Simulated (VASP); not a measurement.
## Ni(110): what the settings do to the work function

Wanted: the error that each setting leaves in the work function or ionisation potential of Ni(110).

Program: VASP 6.6.1. Level of theory: PBE, spin-polarised from a ferromagnetic start; plane waves and PAW (Ni), in the first sound run; inputs show where later runs differ. Results are calculated unless marked as measured.

### 1. The structure

The cell holds 7 atoms: 7 Ni. Its edges and angles: a = 3.520 Å, b = 2.489 Å, c = 25.467 Å, α = 90.0°, β = 90.0°, γ = 90.0°. Vacuum lies along c.

As a file:

```cif
data_structure
_symmetry_space_group_name_H-M 'P 1'
_symmetry_Int_Tables_number 1
_cell_length_a 3.5200
_cell_length_b 2.4890
_cell_length_c 25.4670
_cell_angle_alpha 90.000
_cell_angle_beta 90.000
_cell_angle_gamma 90.000
_cell_volume 223.13
loop_
_atom_site_label
_atom_site_type_symbol
_atom_site_fract_x
_atom_site_fract_y
_atom_site_fract_z
_atom_site_occupancy
Ni1 Ni 0.00000 0.00000 0.35340 1
Ni2 Ni 0.50000 0.50000 0.40227 1
Ni3 Ni 0.00000 0.00000 0.45113 1
Ni4 Ni 0.50000 0.50000 0.50000 1
Ni5 Ni 0.00000 0.00000 0.54887 1
Ni6 Ni 0.50000 0.50000 0.59773 1
Ni7 Ni 0.00000 0.00000 0.64660 1
```

### 2. The base run

The base run sets the number that all others are held against.

INCAR

```
SYSTEM = Ni
PREC = Normal
ENCUT = 350
EDIFF = 1E-06
NELM = 120
ISMEAR = 1
SIGMA = 0.1
LREAL = .FALSE.
ALGO = Normal
GGA = PE
NBANDS = 51
ISPIN = 2
MAGMOM = 1 1 1 1 1 1 1
LASPH = .TRUE.
LMAXMIX = 4
LORBIT = 11
LWAVE = .FALSE.
LCHARG = .FALSE.
KPAR = 4
IDIPOL = 3
LDIPOL = .TRUE.
DIPOL = 0.5 0.5 0.5
LVHAR = .TRUE.
LVACPOTAV = .TRUE.
NEDOS = 1500
```

POSCAR

```
Ni
1.0
    3.5200000000      0.0000000000      0.0000000000
    0.0000000000      2.4890158698      0.0000000000
    0.0000000000      0.0000000000     25.4670476093
Ni
7
Direct
    0.0000000000      0.0000000000      0.3533978551
    0.5000000000      0.5000000000      0.4022652367
    0.0000000000      0.0000000000      0.4511326184
    0.5000000000      0.5000000000      0.5000000000
    0.0000000000      0.0000000000      0.5488673816
    0.5000000000      0.5000000000      0.5977347633
    0.0000000000      0.0000000000      0.6466021449
```

KPOINTS

```
Automatic mesh
0
Gamma
7 10 1
0 0 0
```

Potentials, in the order of the species: Ni (PBE family, release 64).

Launch:

```console
$ mpirun -np 4 vasp_std
```

The program printed:

```text
[banner, memory and clock lines left out]
running    4 mpi-ranks, on    1 nodes
 distrk:  each k-point on    1 cores,    4 groups
 distr:  one band on    1 cores,    1 groups

 POSCAR found type information on POSCAR Ni
 POSCAR found :  1 types and       7 ions
 LDA part: xc-table for (Slater+PW92), standard interpolation
 POSCAR, INCAR and KPOINTS ok, starting setup
 FFT: planning ... GRIDC
 FFT: planning ... GRID_SOFT
 FFT: planning ... GRID
 WAVECAR not read
 entering main loop
       N       E                     dE             d eps       ncg     rms          rms(c)
DAV:   1     0.433643431490E+03    0.43364E+03   -0.24645E+04  4896   0.110E+03
DAV:   2    -0.964558691545E+01   -0.44329E+03   -0.41951E+03  4933   0.285E+02
DAV:   3    -0.417827790333E+02   -0.32137E+02   -0.30391E+02  5280   0.107E+02
DAV:   4    -0.423230494227E+02   -0.54027E+00   -0.53908E+00  5487   0.159E+01
DAV:   5    -0.423367406497E+02   -0.13691E-01   -0.13691E-01  7495   0.151E+00    0.250E+01
DAV:   6    -0.474874674993E+02   -0.51507E+01   -0.67487E+01  5639   0.133E+02    0.441E+01
DAV:   7    -0.435891233864E+02    0.38983E+01   -0.91758E+01  5561   0.125E+02    0.304E+01
DAV:   8    -0.378234143487E+02    0.57657E+01   -0.12867E+01  6462   0.718E+01    0.209E+01
DAV:   9    -0.365862843317E+02    0.12371E+01   -0.96238E+00  5769   0.686E+01    0.219E+01
DAV:  10    -0.377963469622E+02   -0.12101E+01   -0.12866E+01  5610   0.605E+01    0.311E+01
DAV:  11    -0.350781033142E+02    0.27182E+01   -0.97875E+00  5337   0.368E+01    0.772E+00
DAV:  12    -0.349982368542E+02    0.79866E-01   -0.18204E+00  5351   0.194E+01    0.863E+00
DAV:  13    -0.349446474965E+02    0.53589E-01   -0.89191E-01  5307   0.150E+01    0.494E+00
DAV:  14    -0.348606350115E+02    0.84012E-01   -0.49712E-01  5374   0.108E+01    0.560E+00
DAV:  15    -0.348670849857E+02   -0.64500E-02   -0.16826E-01  5168   0.715E+00    0.235E+00
DAV:  16    -0.349208368811E+02   -0.53752E-01   -0.63729E-02  5607   0.309E+00    0.133E+00
DAV:  17    -0.350603402417E+02   -0.13950E+00   -0.37589E-02  5067   0.249E+00    0.100E+00
DAV:  18    -0.351763650604E+02   -0.11602E+00   -0.33921E-02  5820   0.186E+00    0.128E+00
DAV:  19    -0.352354973678E+02   -0.59132E-01   -0.98515E-03  5267   0.910E-01    0.988E-01
DAV:  20    -0.353611466033E+02   -0.12565E+00   -0.22471E-02  5298   0.831E-01    0.944E-01
DAV:  21    -0.355500043567E+02   -0.18886E+00   -0.63138E-02  5071   0.157E+00    0.506E-01
DAV:  22    -0.356276367891E+02   -0.77632E-01   -0.27308E-02  5125   0.882E-01    0.894E-01
DAV:  23    -0.356509968513E+02   -0.23360E-01   -0.93446E-03  5273   0.992E-01    0.380E-01
DAV:  24    -0.356805720190E+02   -0.29575E-01   -0.35235E-03  5010   0.448E-01    0.267E-01
DAV:  25    -0.356997702524E+02   -0.19198E-01   -0.92073E-04  5200   0.247E-01    0.954E-02
DAV:  26    -0.357162457481E+02   -0.16475E-01   -0.67918E-04  5205   0.182E-01    0.637E-02
DAV:  27    -0.357325650345E+02   -0.16319E-01   -0.39597E-04  5157   0.122E-01    0.440E-02
DAV:  28    -0.357430649820E+02   -0.10500E-01   -0.19918E-04  5133   0.772E-02    0.548E-02
DAV:  29    -0.357503732500E+02   -0.73083E-02   -0.66868E-05  5178   0.497E-02    0.425E-02
DAV:  30    -0.357556971685E+02   -0.53239E-02   -0.75917E-05  5216   0.476E-02    0.492E-02
DAV:  31    -0.357581781045E+02   -0.24809E-02   -0.33713E-05  5107   0.442E-02    0.179E-02
DAV:  32    -0.357593684264E+02   -0.11903E-02   -0.20228E-05  4856   0.284E-02    0.945E-03
DAV:  33    -0.357599371471E+02   -0.56872E-03   -0.82806E-06  4348   0.192E-02    0.173E-02
DAV:  34    -0.357602826246E+02   -0.34548E-03   -0.53238E-06  4247   0.199E-02    0.111E-02
DAV:  35    -0.357604378303E+02   -0.15521E-03   -0.18351E-06  3838   0.120E-02    0.478E-03
DAV:  36    -0.357604877248E+02   -0.49895E-04   -0.60035E-07  3525   0.649E-03    0.273E-03
DAV:  37    -0.357605219454E+02   -0.34221E-04   -0.25190E-07  3397   0.465E-03    0.137E-03
DAV:  38    -0.357605546848E+02   -0.32739E-04   -0.33062E-07  3505   0.347E-03    0.315E-03
DAV:  39    -0.357605667578E+02   -0.12073E-04   -0.11058E-07  3432   0.280E-03    0.220E-03
DAV:  40    -0.357605732811E+02   -0.65233E-05   -0.56479E-08  3325   0.218E-03    0.137E-03
DAV:  41    -0.357605775033E+02   -0.42221E-05   -0.45943E-08  3293   0.162E-03    0.602E-04
DAV:  42    -0.357605789121E+02   -0.14088E-05   -0.21961E-08  3318   0.146E-03    0.457E-04
DAV:  43    -0.357605793932E+02   -0.48105E-06   -0.63088E-09  3202   0.725E-04
|                                                                             |
|           W    W    AA    RRRRR   N    N  II  N    N   GGGG   !!!           |
|           W    W   A  A   R    R  NN   N  II  NN   N  G    G  !!!           |
|           W    W  A    A  R    R  N N  N  II  N N  N  G       !!!           |
|           W WW W  AAAAAA  RRRRR   N  N N  II  N  N N  G  GGG   !            |
|           WW  WW  A    A  R   R   N   NN  II  N   NN  G    G                |
|           W    W  A    A  R    R  N    N  II  N    N   GGGG   !!!           |
|                                                                             |
|     Did not find any points to average over, which means that no vacuum     |
|     field-free region was found. Please increase the size of  your cell     |
|     in the dimension of the dipole correction to obtain accurate            |
|     workfunction values.                                                    |
|                                                                             |

   1 F= -.35760579E+02 E0= -.35762045E+02  d E =0.439614E-02  mag=     4.9077
```

Run time: 66 s. Hardware: 4 MPI ranks of Intel Xeon 6975P-C (Granite Rapids), shared host; peak memory 1.3 GiB.

The logs omit lines about the potential files and the build; timing stands in the text.

From OUTCAR (step 2):

```text
ion  position               nearest neighbor table
   1  0.000  0.000  0.353-   2 2.49   2 2.49   2 2.49   2 2.49   3 2.49
   2  0.500  0.500  0.402-   1 2.49   1 2.49   1 2.49   1 2.49   4 2.49   3 2.49   3 2.49   3 2.49
                             3 2.49
   3  0.000  0.000  0.451-   5 2.49   4 2.49   4 2.49   4 2.49   4 2.49   1 2.49   2 2.49   2 2.49
                             2 2.49   2 2.49
   4  0.500  0.500  0.500-   3 2.49   5 2.49   3 2.49   5 2.49   3 2.49   5 2.49   3 2.49   5 2.49
                             2 2.49   6 2.49
   5  0.000  0.000  0.549-   3 2.49   4 2.49   4 2.49   4 2.49   4 2.49   7 2.49   6 2.49   6 2.49
                             6 2.49   6 2.49
   6  0.500  0.500  0.598-   7 2.49   7 2.49   7 2.49   7 2.49   4 2.49   5 2.49   5 2.49   5 2.49
                             5 2.49
   7  0.000  0.000  0.647-   6 2.49   6 2.49   6 2.49   6 2.49   5 2.49

  LATTYP: Found a simple orthorhombic cell.
 ALAT       =     2.4890158698
 B/A-ratio  =     1.4142135624
 C/A-ratio  =    10.2317738984

 Subroutine GETGRP returns: Found  8 space group operations
 (whereof  8 operations were pure point group operations)

The static configuration has the point symmetry D_2h.

 Found     24 irreducible k-points:

   k-points           NKPTS =     24   k-points in BZ     NKDIM =     24   number of bands    NBANDS=     51

   dimension x,y,z NGX =    16 NGY =   12 NGZ =  120
   dimension x,y,z NGXF=    32 NGYF=   24 NGZF=  240

   ENCUT  =  350.0 eV  25.72 Ry    5.07 a.u.   5.37  3.80 38.85*2*pi/ulx,y,z

   NELECT =      70.0000    total number of electrons

 k-points in reciprocal lattice and weights: Automatic mesh
   0.00000000  0.00000000  0.00000000       0.014
   0.14285714  0.00000000  0.00000000       0.029
   0.28571429  0.00000000  0.00000000       0.029
   0.42857143  0.00000000  0.00000000       0.029
   0.00000000  0.10000000  0.00000000       0.029
   0.14285714  0.10000000  0.00000000       0.057
   0.28571429  0.10000000  0.00000000       0.057
   0.42857143  0.10000000  0.00000000       0.057
   0.00000000  0.20000000  0.00000000       0.029
[...]
0.28571429  0.50000000  0.00000000       0.029
   0.42857143  0.50000000  0.00000000       0.029

 dipolmoment           0.000000      0.000000     -0.000000 electrons x Angstroem

 average (electrostatic) potential at core
       1 -90.7206       2 -91.0831       3 -91.1419       4 -91.0692       5 -91.1419
       6 -91.0831       7 -90.7206

 E-fermi :   0.2837

 spin component 1
 k-point     1 :       0.0000    0.0000    0.0000
  band No.  band energies     occupation
    ...
     35      -0.4482      1.00000
     36      -0.4034      1.00000
     37      -0.3275      1.00000
     38      -0.2602      1.00000
     39      -0.0977      1.00000
     40       1.3971     -0.00000
     41       3.3005      0.00000
     42       3.5736      0.00000
     43       4.4728      0.00000
     44       5.0663      0.00000
    ...

 k-point     2 :       0.1429    0.0000    0.0000
  band No.  band energies     occupation
    ...
     35      -0.4823      1.00000
     36      -0.4027      1.00000
     37      -0.3056      1.00000
     38      -0.2891      1.00000
     39      -0.0733      1.00000
     40       1.4722     -0.00000
     41       2.2991      0.00000
     42       3.3519      0.00000
     43       4.0195      0.00000
     44       4.6796      0.00000
    ...

 k-point     3 :       0.2857    0.0000    0.0000
  band No.  band energies     occupation
    ...
     35      -0.4116      1.00000
     36      -0.3881      1.00000
     37      -0.3123      1.00000
     38      -0.3003      1.00000
     39       0.0279      1.00089
     40       0.4078     -0.03542
     41       1.6611     -0.00000
     42       1.6889     -0.00000
     43       3.2738      0.00000
     44       3.4311      0.00000
    ...

 k-point     4 :       0.4286    0.0000    0.0000
  band No.  band energies     occupation
    ...
     36      -0.3817      1.00000
     37      -0.3814      1.00000
     38      -0.3291      1.00000
     39      -0.3240      1.00000
     40       0.0520      1.00252
     41       0.3509      0.05034
     42       0.8364     -0.00000
     43       2.4043      0.00000
     44       2.4572      0.00000
     45       6.2143      0.00000
    ...

 k-point     5 :       0.0000    0.1000    0.0000
  band No.  band energies     occupation
    ...
     35      -0.4817      1.00000
     36      -0.4305      1.00000
     37      -0.3595      1.00000
     38      -0.2835      1.00000
     39       0.0289      1.00093
     40       1.6016     -0.00000
     41       3.5356      0.00000
     42       4.1553      0.00000
     43       4.7105      0.00000
     44       5.3139      0.00000
    ...

 k-point     6 :       0.1429    0.1000    0.0000
  band No.  band energies     occupation
    ...
     35      -0.4443      1.00000
     36      -0.4196      1.00000
     37      -0.3932      1.00000
     38      -0.3627      1.00000
     39       0.1031      1.01418
     40       1.7253     -0.00000
     41       2.8310      0.00000
     42       3.6385      0.00000
     43       4.3502      0.00000
     44       4.9280      0.00000
    ...

  Total       -3.6601562     -2.9124030     -2.3426122     -0.0000000      0.0000000      0.0000000
  in kB      -26.2821735    -20.9128454    -16.8213965     -0.0000000      0.0000000      0.0000000
  external PRESSURE =     -21.3388051 kB  Pullay stress =       0.0000000 kB

  energy-cutoff  :      350.00
  volume of cell :      223.13
      direct lattice vectors                 reciprocal lattice vectors
     3.520000000  0.000000000  0.000000000     0.284090909  0.000000000  0.000000000
     0.000000000  2.489015870  0.000000000     0.000000000  0.401765217  0.000000000
     0.000000000  0.000000000 25.467047609     0.000000000  0.000000000  0.039266428

 POSITION                                       TOTAL-FORCE (eV/Angst)
 -----------------------------------------------------------------------------------
      0.00000      0.00000      9.00000         0.000000     -0.000000      0.640536
      1.76000      1.24451     10.24451         0.000000      0.000000     -0.471689
      0.00000      0.00000     11.48902         0.000000     -0.000000     -0.118534
      1.76000      1.24451     12.73352         0.000000      0.000000      0.000000
      0.00000      0.00000     13.97803        -0.000000      0.000000      0.118534
      1.76000      1.24451     15.22254         0.000000      0.000000      0.471689
      0.00000      0.00000     16.46705        -0.000000      0.000000     -0.640536
 -----------------------------------------------------------------------------------
    total drift:                                0.000000      0.000000      0.000000

  FREE ENERGIE OF THE ION-ELECTRON SYSTEM (eV)
  ---------------------------------------------------
  free  energy   TOTEN  =       -35.7605793932 eV

  energy  without entropy=      -35.7649755339  energy(sigma->0) =      -35.76204477

 vacuum level on the upper side and lower side of the slab         4.790         4.790

 total charge
# of ion       s       p       d       tot
------------------------------------------
    1        0.462   0.291   8.313   9.066
    2        0.492   0.467   8.286   9.245
    3        0.497   0.494   8.300   9.291
    4        0.497   0.493   8.310   9.300
    5        0.497   0.494   8.300   9.291
    6        0.492   0.467   8.286   9.245
    7        0.462   0.291   8.313   9.066
--------------------------------------------------
tot          3.398   2.997  58.108  64.504

 magnetization (x)
# of ion       s       p       d       tot
------------------------------------------
    1       -0.000  -0.016   0.790   0.774
    2       -0.006  -0.027   0.741   0.708
    3       -0.007  -0.025   0.724   0.691
    4       -0.007  -0.025   0.676   0.644
    5       -0.007  -0.025   0.724   0.691
    6       -0.006  -0.027   0.741   0.708
    7       -0.000  -0.016   0.790   0.774
--------------------------------------------------
tot         -0.034  -0.161   5.184   4.990

[... 6 further parts left out ...]
```

The magnetic state follows from one typed start and may not be the lowest.

This step gave:

```
electronic cycles                                 : 43
electrons                                         : 70
free energy (TOTEN)                               : -35.76 eV
energy at zero smearing                           : -35.76 eV
Fermi energy                                      : 0.2837 eV
moment of the cell, from the last line of the log : 4.908 μB
metallic                                          : yes
dipole moment                                     : 0, 0, 0 e·Å
vacuum levels                                     : 4.79, 4.79 eV
work functions of the upper and lower face        : 4.506, 4.506 eV
highest filled level below the vacuum             : 4.506 eV
```

Spin moment in the PAW sphere by atom:

| atom | spin moment in the PAW sphere (μB) |
| --- | --- |
| Ni1 | 0.774 |
| Ni2 | 0.708 |
| Ni3 | 0.691 |
| Ni4 | 0.644 |
| Ni5 | 0.691 |
| Ni6 | 0.708 |
| Ni7 | 0.774 |

The planar average of the electrostatic potential oscillates, so the rows of the table below give means over windows of 1.27 Å about each position, cut where the curve ends. Its maxima inside the range that stand out by 2 % of the span (Å: eV): 9.7: -6.10, 10.8: -6.39, 12.1: -6.28, 13.4: -6.28, 14.6: -6.39, 15.8: -6.10. Its minima: 9.0: -11.6, 10.3: -12.1, 11.5: -12.2, 12.7: -12.2, 14.0: -12.2, 15.2: -12.1, 16.4: -11.6.

Zero at the Fermi level. The planar average of the electrostatic potential by height; means over each step:

height (Å), planar average of the electrostatic potential (eV) and a bar from the least value:
```
     0.64        4.5 ##############################
     1.91        4.5 ##############################
     3.17        4.5 ##############################
     4.45        4.5 ##############################
     5.71        4.5 ##############################
     6.98        4.3 #############################
     8.26       -1.4 #################
     9.53       -9.1 #
    10.79       -9.4 
    12.06       -9.4 
    13.33       -9.4 
    14.61       -9.4 
    15.88       -9.2 #
    17.15       -2.1 ################
    18.42        4.2 #############################
    19.69        4.5 ##############################
    20.96        4.5 ##############################
    22.23        4.5 ##############################
    23.50        4.5 ##############################
    24.77        4.5 ##############################
```

Density of states in the PAW spheres, an atom over height of the layer and energy from the Fermi level.

Ten even steps from '_' (0.00 states/eV) to '@' (4.22 states/eV), each cell a mean:
```
::..::..::..::
++==--==--==++
++----------++
@@##########@@
%%++++++++++%%
##**********##
++++++++++++++
==**++**++**==
--++======++--
::====--====::
..----------..
..::------::..
__..::..::..__
____......____
______________
______________
______________
______________
______________
______________
______________
______________
```
Columns: height of the layer (Å) from 9 to 16.5; rows upwards: energy from the Fermi level (eV) from -7.9 to 0.5.

Force by atom:

| atom | x (eV/Å) | y (eV/Å) | z (eV/Å) | size |
| --- | --- | --- | --- | --- |
| Ni1 | 0.000 | 0.000 | 0.641 | 0.641 |
| Ni2 | 0.000 | 0.000 | -0.472 | 0.472 |
| Ni3 | 0.000 | 0.000 | -0.119 | 0.119 |
| Ni4 | 0.000 | 0.000 | 0.000 | 0.000 |
| Ni5 | 0.000 | 0.000 | 0.119 | 0.119 |
| Ni6 | 0.000 | 0.000 | 0.472 | 0.472 |
| Ni7 | 0.000 | 0.000 | -0.641 | 0.641 |

The highest filled level lies 4.51 eV below the vacuum at the upper face.

The map of layer states is cut here 0.5 eV above the Fermi level, so it leaves out the states above that.

(Continued in part 2 of 6.)

[Lines on the potential files, build, host, timing and source positions are cut from VASP's logs without a mark.]

[Logs are printed without paths, hosts, clocks, repeated set-up lines and the standing remarks that a program may print on its own settings, such as how far it seeks lower states.]

[Hosts, paths, dates, database ids (printed as entryN), source tags and the programs' standing remarks are cut or masked in the printed files.]

[Runs that stopped without an error message from VASP are left out.]

[In band tables of VASP the shares of atoms and orbitals are scaled to a sum of 1 inside the atoms' spheres.]
